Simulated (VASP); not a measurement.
# CoGe (P4/mmm) in VASP: single point with r2SCAN

Aim: the single point of CoGe with r2SCAN.

Program: VASP 6.6.1. These are calculated values, not measurements. Logs are shortened: lines on timing, memory, paths and dates and some standing lists are left out, and cuts for length are marked.

### Step 1. The cell of the first run

The typed cell holds 2 atoms: a = 2.898 Å, b = 2.898 Å, c = 2.897 Å, α = 90.00°, β = 90.00°, γ = 90.00°.

### Step 2. Single point, r2SCAN

POSCAR

```
CoGe
1.0
    2.8980918861      0.0000000000      0.0000000000
    0.0000000000      2.8980918861      0.0000000000
    0.0000000000      0.0000000000      2.8966496127
Co Ge
1 1
Direct
    0.0000000000      0.0000000000      0.0000000000
    0.5000000000      0.5000000000      0.5000000000
```

INCAR.step1

```
  PREC = Accurate
  ENCUT = 520
  ISMEAR = 0
  SIGMA = 0.1
  LREAL = False
  LASPH = True
  NELM = 60
  NBANDS = 18
  GGA = PE
  ALGO = Normal
  EDIFF = 1E-4
  LWAVE = True
  LCHARG = False
```

INCAR.step2

```
  PREC = Accurate
  ENCUT = 520
  EDIFF = 1E-6
  ISMEAR = 0
  SIGMA = 0.1
  LREAL = False
  LASPH = True
  NELM = 60
  ALGO = Normal
  ISIF = 2
  LWAVE = False
  LCHARG = False
  METAGGA = R2SCAN
  LMIXTAU = True
  NBANDS = 18
  ISTART = 1
```

KPOINTS

```
Automatic mesh
0
Gamma
  16 16 12
```

Potentials or basis: VASP PAW PBE potentials, release 64 (Co, Ge_d).

Command:

```bash
cat potpaw_PBE.64/Co/POTCAR potpaw_PBE.64/Ge_d/POTCAR > POTCAR
cp INCAR.step1 INCAR
mpirun -np 1 vasp_std > vasp.out
cp INCAR.step2 INCAR
mpirun -np 1 vasp_std > vasp.out
```

OUTCAR:

```text
PREC = Accurate
   ENCUT = 520
   EDIFF = 1E-6
   ISMEAR = 0
   LREAL = False
   LASPH = True
   NELM = 60
   ISIF = 2
   METAGGA = R2SCAN
   ISTART = 1

 ion  position               nearest neighbor table
   1  0.000  0.000  0.000-   2 2.51   2 2.51   2 2.51   2 2.51   2 2.51   2 2.51   2 2.51   2 2.51

   2  0.500  0.500  0.500-   1 2.51   1 2.51   1 2.51   1 2.51   1 2.51   1 2.51   1 2.51   1 2.51

  LATTYP: Found a simple tetragonal cell.
 ALAT       =     2.8980918861
 C/A-ratio  =     0.9995023369

  Lattice vectors:

 A1 = (   2.8980918861,   0.0000000000,   0.0000000000)
 A2 = (   0.0000000000,   2.8980918861,   0.0000000000)
 A3 = (   0.0000000000,   0.0000000000,   2.8966496127)

Analysis of symmetry for initial positions (statically):
=====================================================================
 Subroutine PRICEL returns:
 Original cell was already a primitive cell.

 Routine SETGRP: Setting up the symmetry group for a
 simple tetragonal supercell.

 Subroutine GETGRP returns: Found 16 space group operations
 (whereof 16 operations were pure point group operations)
 out of a pool of 16 trial point group operations.

The static configuration has the point symmetry D_4h.

Analysis of symmetry for dynamics (positions and initial velocities):
=====================================================================
 Subroutine PRICEL returns:
 Original cell was already a primitive cell.

 Routine SETGRP: Setting up the symmetry group for a
 simple tetragonal supercell.

 Subroutine GETGRP returns: Found 16 space group operations
 (whereof 16 operations were pure point group operations)
 out of a pool of 16 trial point group operations.

The dynamic configuration has the point symmetry D_4h.

 Subroutine INISYM returns: Found 16 space group operations
 (whereof 16 operations are pure point group operations),
 and found     1 'primitive' translations

----------------------------------------------------------------------------------------

                                     Primitive cell

  volume of cell :      24.3288

  direct lattice vectors                    reciprocal lattice vectors
     2.898091886  0.000000000  0.000000000     0.345054622  0.000000000  0.000000000
     0.000000000  2.898091886  0.000000000     0.000000000  0.345054622  0.000000000
     0.000000000  0.000000000  2.896649613     0.000000000  0.000000000  0.345226428

  length of vectors
     2.898091886  2.898091886  2.896649613     0.345054622  0.345054622  0.345226428

[... 80 lines left out ...]
   EDIFF  = 0.1E-05   stopping-criterion for ELM
   LREAL  =      F    real-space projection
   EDIFFG = 0.1E-04   stopping-criterion for IOM
   NSW    =      0    number of steps for IOM
   IBRION =     -1    ionic relax: 0-MD 1-quasi-New 2-CG
   NFREE  =      0    steps in history (QN), initial steepest desc. (CG)
   ISIF   =      2    stress and relaxation
   ISYM   =      2    0-nonsym 1-usesym 2-fastsym
   POTIM  = 0.5000    time-step for ionic-motion
   TEBEG  =    0.0;   TEEND  =   0.0 temperature during run
   PSTRESS=    0.0 pullay stress
   NELECT =      23.0000    total number of electrons
   NUPDOWN=      -1.0000    fix difference up-down
   EMIN   =  10.00;   EMAX   =-10.00  energy-range for DOS
   EFERMI =   0.00;   METHOD = LEGACY
   ISMEAR =     0;   SIGMA  =   0.10  broadening in eV -4-tet -1-fermi 0-gaus
   EFERMI_NEDOS =   21; number of points for ismear=-14 and -15
   IALGO  =     38    algorithm
   IMIX   =      4    mixing-type and parameters
     AMIX     =   0.40;   BMIX     =  1.00
     AMIX_MAG =   1.60;   BMIX_MAG =  1.00
  volume/ion in A,a.u.               =      12.16        82.09
  Fermi-wavevector in a.u.,A,eV,Ry     =   1.606734  3.036287 35.124727  2.581595
  Thomas-Fermi vector in A             =   2.702875
   LORBIT       =      0    0 simple, 1 ext, 2 COOP (PROOUT), +10 PAW based schemes
   METAGGA = R2SCAN    functional components
   LHFCALC =     F    Hartree Fock is set to
   AEXX    =    0.0000 exact exchange contribution
   IVDW    =     0    specifies the selected vdW correction
   LEPSILON=     F    determine dielectric tensor
   LRPA    =     F    only Hartree local field effects (RPA)
 non-spin polarized calculation
 Gauss-broadening in eV      SIGMA  =   0.10
  energy-cutoff  :      520.00
  volume of cell :       24.33
 maximum number of plane-waves:       691
 NGX is ok and might be reduce to    24
   NGX = 11   NGY = 11   NGZ = 11

 number of electron      23.0000022 magnetization

 Free energy of the ion-electron system (eV)
  ---------------------------------------------------
  ext. energy  EPLUGINS =         0.00000000
  ---------------------------------------------------
  free energy    TOTEN  =       -26.73341803 eV

  energy without entropy =      -26.71951507  energy(sigma->0) =      -26.72646655

 E-fermi :  10.6368     XC(G=0): -14.5928

 val. band max:       10.6324304131   @ k =   0.3750   0.2500   0.5000
 cond. band min:      10.6408330858   @ k =   0.1875   0.1875   0.4167
 fundamental gap:      0.0084026727
 Fermi energy:        10.6367834554

 k-point     1 :       0.0000    0.0000    0.0000
  band No.  band energies     occupation
      1     -15.2447      2.00000
      2     -15.2442      2.00000
      3     -15.1084      2.00000
      4     -15.1084      2.00000
      5     -15.1084      2.00000
      6      -4.0276      2.00000
[... 481 lines left out ...]
      5     -15.1093      2.00000
      6      -0.2226      2.00000
[... 10 lines left out ...]
     17      22.6227      0.00000
     18      24.8081      0.00000

 [... further k-points ...]

------------------------ aborting loop because EDIFF is reached ----------------------------------------

  FORCE on cell =-STRESS in cart. coord.  units (eV):
  Direction    XX          YY          ZZ          XY          YZ          ZX
  --------------------------------------------------------------------------------------
  -------------------------------------------------------------------------------------
  Total       -0.5928334     -0.5928334     -0.6018975      0.0000000     -0.0000000     -0.0000000
  in kB      -39.0411855    -39.0411855    -39.6381021      0.0000000     -0.0000000     -0.0000000
  external PRESSURE =     -39.2401577 kB  Pullay stress =       0.0000000 kB

 VOLUME and BASIS-vectors are now :
 -----------------------------------------------------------------------------
  energy-cutoff  :      520.00
  volume of cell :       24.33
      direct lattice vectors                 reciprocal lattice vectors
     2.898091886  0.000000000  0.000000000     0.345054622  0.000000000  0.000000000
     0.000000000  2.898091886  0.000000000     0.000000000  0.345054622  0.000000000
     0.000000000  0.000000000  2.896649613     0.000000000  0.000000000  0.345226428

 POSITION                                       TOTAL-FORCE (eV/Angst)
 -----------------------------------------------------------------------------------
      0.00000      0.00000      0.00000         0.000000      0.000000      0.000000
      1.44905      1.44905      1.44832         0.000000      0.000000      0.000000
 -----------------------------------------------------------------------------------
    total drift:                                0.000000      0.000000     -0.000000

  FREE ENERGIE OF THE ION-ELECTRON SYSTEM (eV)
  ---------------------------------------------------
  free  energy   TOTEN  =       -26.7334180285 eV

  energy  without entropy=      -26.7195150730  energy(sigma->0) =      -26.72646655
```

OUTCAR.step1:

```text
PREC = Accurate
   ENCUT = 520
   ISMEAR = 0
   LREAL = False
   LASPH = True
[... 728 lines left out ...]
      0.00000      0.00000      0.00000         0.000000      0.000000      0.000000
      1.44905      1.44905      1.44832         0.000000      0.000000      0.000000
 -----------------------------------------------------------------------------------
    total drift:                                0.000000      0.000000     -0.000000

  FREE ENERGIE OF THE ION-ELECTRON SYSTEM (eV)
  ---------------------------------------------------
  free  energy   TOTEN  =       -11.5565999942 eV

  energy  without entropy=      -11.5419055070  energy(sigma->0) =      -11.54925275
```

OSZICAR.step1:

```text
N       E                     dE             d eps       ncg     rms          rms(c)
DAV:   1     0.123952885347E+03    0.12395E+03   -0.10801E+04 12470   0.319E+03
DAV:   2    -0.742374908575E+00   -0.12470E+03   -0.12053E+03 11398   0.423E+02
DAV:   3    -0.123141892255E+02   -0.11572E+02   -0.11403E+02 12022   0.106E+02
DAV:   4    -0.125637784035E+02   -0.24959E+00   -0.24931E+00 12926   0.163E+01
DAV:   5    -0.125716039352E+02   -0.78255E-02   -0.78247E-02 14006   0.268E+00    0.107E+01
DAV:   6    -0.147454745893E+02   -0.21739E+01   -0.34394E+01 12334   0.600E+01    0.145E+01
DAV:   7    -0.115758201444E+02    0.31697E+01   -0.12084E+01 12042   0.445E+01    0.182E+00
DAV:   8    -0.115670403878E+02    0.87798E-02   -0.22579E-01 12806   0.430E+00    0.103E+00
DAV:   9    -0.115569295486E+02    0.10111E-01   -0.38334E-02 13938   0.219E+00    0.133E-01
DAV:  10    -0.115566114843E+02    0.31806E-03   -0.14130E-03 15194   0.630E-01    0.710E-02
DAV:  11    -0.115565999942E+02    0.11490E-04   -0.22879E-04  6872   0.178E-01
   1 F= -.11556600E+02 E0= -.11549253E+02  d E =-.146945E-01
```

Run time: 8.5 min. Hardware: 1 thread of AMD EPYC 7R43 (Zen 3), shared host; peak memory 0.23 GiB.

Results:

```yaml
Free_energy: -26.7334 eV
Pressure: -3.9 GPa
Band_gap_on_the_k_mesh: zero (an odd number of electrons rules out a gap without spin polarisation)
```

Caveat: the cell stands under tension; the PAW data sets were made with another functional, which shifts forces and pressure a little; the run has no spin polarisation. Spin polarisation is off, so any magnetic state and its effect on volume and gap are missing.
